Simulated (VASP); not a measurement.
# MgZnTe2 (P-4m2) in VASP: single point with r2SCAN

Aim: the single point of MgZnTe2 with r2SCAN.

Everything below comes from runs of VASP 6.6.1. Logs are shortened: lines on timing, memory, paths and dates and some standing lists are left out, and cuts for length are marked.

## 1. Starting point

The structure is tetragonal, space group P-4m2 (No. 115). The conventional cell has a = 4.431 Å, b = 4.431 Å, c = 6.342 Å, α = 90.00°, β = 90.00°, γ = 90.00°. Zn (site symmetry -4m2) has 4 Te at 2.67 Å as nearest neighbours. Mg (site symmetry -4m2) is surrounded by 4 Te at 2.78 Å. Te (site symmetry 2mm) is surrounded by 2 Zn at 2.67 Å and 2 Mg at 2.78 Å.

The cell was built by a generator and needn't be a form met in nature.

## 2. Single point, r2SCAN

POSCAR reads:

```
MgZnTe2
1.0
    4.4314698910      0.0000000000      0.0000000000
    0.0000000000      4.4314698910      0.0000000000
    0.0000000000      0.0000000000      6.3424474639
Zn Mg Te
1 1 2
Direct
    0.0000000000      0.0000000000      0.5000000000
    0.5000000000      0.5000000000      0.0000000000
    0.5000000000      0.0000000000      0.2649922508
    0.0000000000      0.5000000000      0.7350077492
```

INCAR.step1 reads:

```
SYSTEM = MgZnTe2
PREC     = Accurate       ! precision mode
ENCUT    = 520            ! plane-wave cutoff, eV
ISMEAR   = 0              ! smearing method
SIGMA    = 0.01           ! smearing width, eV
LREAL    = .FALSE.        ! projectors in reciprocal space
LASPH    = .TRUE.         ! aspherical terms in the spheres
NELM     = 100            ! most SCF steps
NBANDS   = 21             ! bands
GGA      = PE             ! functional
ALGO     = Normal         ! electronic algorithm
EDIFF    = 1E-4           ! SCF threshold, eV
LWAVE    = .TRUE.         ! write WAVECAR
LCHARG   = .FALSE.        ! write CHGCAR
```

INCAR.step2 reads:

```
SYSTEM = MgZnTe2
PREC     = Accurate       ! precision mode
ENCUT    = 520            ! plane-wave cutoff, eV
EDIFF    = 1E-6           ! SCF threshold, eV
ISMEAR   = 0              ! smearing method
SIGMA    = 0.01           ! smearing width, eV
LREAL    = .FALSE.        ! projectors in reciprocal space
LASPH    = .TRUE.         ! aspherical terms in the spheres
NELM     = 100            ! most SCF steps
ALGO     = Normal         ! electronic algorithm
ISIF     = 2              ! what is computed and relaxed
LWAVE    = .FALSE.        ! write WAVECAR
LCHARG   = .TRUE.         ! write CHGCAR
METAGGA  = R2SCAN         ! meta-GGA
LMIXTAU  = .TRUE.       
LELF     = .TRUE.         ! ELF
LVHAR    = .TRUE.       
NBANDS   = 21             ! bands
ISTART   = 1
```

KPOINTS reads:

```
Automatic mesh
0
G
  6 6 4
  0 0 0
```

Potentials or basis: VASP PAW PBE potentials, release 64 (Zn, Mg, Te).

On the command line:

```console
cat potpaw_PBE.64/Zn/POTCAR potpaw_PBE.64/Mg/POTCAR potpaw_PBE.64/Te/POTCAR > POTCAR
cp INCAR.step1 INCAR
mpirun -np 1 vasp_std > vasp.out
cp INCAR.step2 INCAR
mpirun -np 1 vasp_std > vasp.out
```

OUTCAR:

```text
SYSTEM = MgZnTe2
   PREC = Accurate
   ENCUT = 520
   EDIFF = 1E-6
   ISMEAR = 0
   LREAL = .FALSE.
   LASPH = .TRUE.
   NELM = 100
   ISIF = 2
   METAGGA = R2SCAN
   ISTART = 1

 ion  position               nearest neighbor table
   1  0.000  0.000  0.500-   3 2.67   4 2.67   4 2.67   3 2.67
   2  0.500  0.500  0.000-   3 2.78   4 2.78   3 2.78   4 2.78
   3  0.500  0.000  0.265-   1 2.67   1 2.67   2 2.78   2 2.78
   4  0.000  0.500  0.735-   1 2.67   1 2.67   2 2.78   2 2.78

  LATTYP: Found a simple tetragonal cell.
 ALAT       =     4.4314698910
 C/A-ratio  =     1.4312288292

  Lattice vectors:

 A1 = (   4.4314698910,   0.0000000000,   0.0000000000)
 A2 = (   0.0000000000,   4.4314698910,   0.0000000000)
 A3 = (   0.0000000000,   0.0000000000,   6.3424474639)

Analysis of symmetry for initial positions (statically):
=====================================================================
 Subroutine PRICEL returns:
 Original cell was already a primitive cell.

 Routine SETGRP: Setting up the symmetry group for a
 simple tetragonal supercell.

 Subroutine GETGRP returns: Found  8 space group operations
 (whereof  8 operations were pure point group operations)
 out of a pool of 16 trial point group operations.

The static configuration has the point symmetry D_2d.

Analysis of symmetry for dynamics (positions and initial velocities):
=====================================================================
 Subroutine PRICEL returns:
 Original cell was already a primitive cell.

 Routine SETGRP: Setting up the symmetry group for a
 simple tetragonal supercell.

 Subroutine GETGRP returns: Found  8 space group operations
 (whereof  8 operations were pure point group operations)
 out of a pool of 16 trial point group operations.

The dynamic configuration has the point symmetry D_2d.

 Subroutine INISYM returns: Found  8 space group operations
 (whereof  8 operations are pure point group operations),
 and found     1 'primitive' translations

----------------------------------------------------------------------------------------

                                     Primitive cell

  volume of cell :     124.5525

  direct lattice vectors                    reciprocal lattice vectors
     4.431469891  0.000000000  0.000000000     0.225658760  0.000000000  0.000000000
     0.000000000  4.431469891  0.000000000     0.000000000  0.225658760  0.000000000
[... 89 lines left out ...]
   EDIFF  = 0.1E-05   stopping-criterion for ELM
   LREAL  =      F    real-space projection
   EDIFFG = 0.1E-04   stopping-criterion for IOM
   NSW    =      0    number of steps for IOM
   IBRION =     -1    ionic relax: 0-MD 1-quasi-New 2-CG
   NFREE  =      0    steps in history (QN), initial steepest desc. (CG)
   ISIF   =      2    stress and relaxation
   ISYM   =      2    0-nonsym 1-usesym 2-fastsym
   POTIM  = 0.5000    time-step for ionic-motion
   TEBEG  =    0.0;   TEEND  =   0.0 temperature during run
   PSTRESS=    0.0 pullay stress
   NELECT =      26.0000    total number of electrons
   NUPDOWN=      -1.0000    fix difference up-down
   EMIN   =  10.00;   EMAX   =-10.00  energy-range for DOS
   EFERMI =   0.00;   METHOD = LEGACY
   ISMEAR =     0;   SIGMA  =   0.01  broadening in eV -4-tet -1-fermi 0-gaus
   EFERMI_NEDOS =   21; number of points for ismear=-14 and -15
   IALGO  =     38    algorithm
   IMIX   =      4    mixing-type and parameters
     AMIX     =   0.40;   BMIX     =  1.00
     AMIX_MAG =   1.60;   BMIX_MAG =  1.00
  volume/ion in A,a.u.               =      31.14       210.13
  Fermi-wavevector in a.u.,A,eV,Ry     =   0.971140  1.835188 12.831827  0.943113
  Thomas-Fermi vector in A             =   2.101333
   LORBIT       =      0    0 simple, 1 ext, 2 COOP (PROOUT), +10 PAW based schemes
   METAGGA = R2SCAN    functional components
   LHFCALC =     F    Hartree Fock is set to
   AEXX    =    0.0000 exact exchange contribution
   IVDW    =     0    specifies the selected vdW correction
   LEPSILON=     F    determine dielectric tensor
   LRPA    =     F    only Hartree local field effects (RPA)
 non-spin polarized calculation
 Gauss-broadening in eV      SIGMA  =   0.01
  energy-cutoff  :      520.00
  volume of cell :      124.55
 maximum number of plane-waves:      3376
 NGX is ok and might be reduce to    36
   NGX = 17   NGY = 17   NGZ = 23

 number of electron      26.0000012 magnetization

 Free energy of the ion-electron system (eV)
  ---------------------------------------------------
  ext. energy  EPLUGINS =         0.00000000
  ---------------------------------------------------
  free energy    TOTEN  =       -67.05704144 eV

  energy without entropy =      -67.05704144  energy(sigma->0) =      -67.05704144

 E-fermi :   2.2903     XC(G=0):  -8.7876

 val. band max:        2.2323371441   @ k =   0.0000   0.0000   0.0000
 cond. band min:       4.3321493443   @ k =   0.0000   0.0000   0.0000
 fundamental gap:      2.0998122002
 Fermi energy:         2.2903290837

 k-point     1 :       0.0000    0.0000    0.0000
  band No.  band energies     occupation
      1      -9.0633      2.00000
      2      -8.0429      2.00000
      3      -4.3897      2.00000
      4      -4.3897      2.00000
      5      -4.2924      2.00000
      6      -4.2280      2.00000
[... 565 lines left out ...]
     20      10.1532      0.00000
     21      10.2234      0.00000

 [... further k-points ...]

------------------------ aborting loop because EDIFF is reached ----------------------------------------

  FORCE on cell =-STRESS in cart. coord.  units (eV):
  Direction    XX          YY          ZZ          XY          YZ          ZX
  --------------------------------------------------------------------------------------
  -------------------------------------------------------------------------------------
  Total       -0.0124390     -0.0124390     -0.0356492      0.0000000      0.0000000     -0.0000000
  in kB       -0.1600086     -0.1600086     -0.4585725      0.0000000      0.0000000     -0.0000000
  external PRESSURE =      -0.2595299 kB  Pullay stress =       0.0000000 kB

 VOLUME and BASIS-vectors are now :
 -----------------------------------------------------------------------------
  energy-cutoff  :      520.00
  volume of cell :      124.55
      direct lattice vectors                 reciprocal lattice vectors
     4.431469891  0.000000000  0.000000000     0.225658760  0.000000000  0.000000000
     0.000000000  4.431469891  0.000000000     0.000000000  0.225658760  0.000000000
     0.000000000  0.000000000  6.342447464     0.000000000  0.000000000  0.157667841

 POSITION                                       TOTAL-FORCE (eV/Angst)
 -----------------------------------------------------------------------------------
      0.00000      0.00000      3.17122        -0.000000     -0.000000      0.000000
      2.21573      2.21573      0.00000         0.000000      0.000000      0.000000
      2.21573      0.00000      1.68070         0.000000     -0.000000     -0.025428
      0.00000      2.21573      4.66175        -0.000000     -0.000000      0.025428
 -----------------------------------------------------------------------------------
    total drift:                                0.000000     -0.000000      0.000000

  FREE ENERGIE OF THE ION-ELECTRON SYSTEM (eV)
  ---------------------------------------------------
  free  energy   TOTEN  =       -67.0570414354 eV

  energy  without entropy=      -67.0570414354  energy(sigma->0) =      -67.05704144
```

OUTCAR.step1:

```text
SYSTEM = MgZnTe2
   PREC = Accurate
   ENCUT = 520
   ISMEAR = 0
   LREAL = .FALSE.
   LASPH = .TRUE.
   NELM = 100
[... 806 lines left out ...]
      2.21573      2.21573      0.00000         0.000000      0.000000      0.000000
      2.21573      0.00000      1.68070        -0.000000     -0.000000     -0.059473
      0.00000      2.21573      4.66175         0.000000     -0.000000      0.059473
 -----------------------------------------------------------------------------------
    total drift:                                0.000000     -0.000000      0.000000

  FREE ENERGIE OF THE ION-ELECTRON SYSTEM (eV)
  ---------------------------------------------------
  free  energy   TOTEN  =       -11.5138550260 eV

  energy  without entropy=      -11.5138550260  energy(sigma->0) =      -11.51385503
```

Run time: 2.9 min. Hardware: 1 thread of Intel Xeon Platinum 8488C (Sapphire Rapids), shared host; peak memory 0.31 GiB.

Results:

| Property | Result |
| --- | --- |
| Free energy | -67.0570 eV |
| Pressure | 0.0 GPa |
| Largest force | 0.025 eV/Å |
| Band gap on the k mesh | 2.10 eV, direct |

Forces on the atoms (eV/Å):
```
Zn   0.000  0.000  0.000
Mg   0.000  0.000  0.000
Te   0.000  0.000 -0.025
Te   0.000  0.000  0.025
```

Levels at points of the mesh, in eV from the valence-band top:
```tsv
k point	band 11	band 12	band 13	band 14	band 15	band 16
(0.00, 0.00, 0.00)	-0.03	0.00	0.00	2.10	2.94	3.63
(0.50, 0.00, 0.00)	-1.88	-0.74	-0.60	3.60	4.83	5.97
(0.50, 0.50, 0.00)	-1.73	-1.73	-1.60	2.80	2.96	2.96
(0.00, 0.00, 0.50)	-1.26	-0.66	-0.66	3.24	3.86	4.33
(0.50, 0.00, 0.50)	-0.69	-0.61	-0.58	2.33	3.70	5.51
(0.50, 0.50, 0.50)	-2.33	-2.03	-2.03	4.94	4.94	5.09
```

Caveat: the PAW data sets were made with another functional, which shifts forces and pressure a little; spin-orbit coupling is left out, which moves the levels of the heavy elements.
